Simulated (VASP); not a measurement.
A 71-atom supercell of AlN (wurtzite) holds Ge on the Al site with a neighbouring N vacancy in charge state -1. Its atoms are relaxed twice in PBE, for total moments of 1 and 3 μB, and each geometry is then held fixed for one HSE06 energy at the same moment. All values below come from HSE06 screened hybrid, VASP's PBE PAW potentials (set 64) (plane waves; VASP 6.6.1). Settings: PREC = Normal, LREAL = Auto, ISYM = 0, NELECT = 285.0, EDIFF = 1E-5, 400 eV cut-off, 1×1×1 Γ-centred mesh, Gaussian smearing of 0.050 eV, potentials Al N Ge.

The cell is charged, with a uniform compensating background. The supercell is sampled at Γ alone, which is coarse: total energies, pressure and levels can be off, energies of defects by several tenths of an eV.

Q: Which spin state lies lower, and by how much?

A: The state with 1 μB lies lower, by 0.30 eV.

The cell is a supercell with a defect, built from AlN (wurtzite). The cell's shape and the atoms' positions come from PBE relaxations, so HSE06 forces of up to 0.49 eV/Å (1 μB) and 0.18 eV/Å (3 μB) remain, and relaxing in HSE06 could shift the difference.
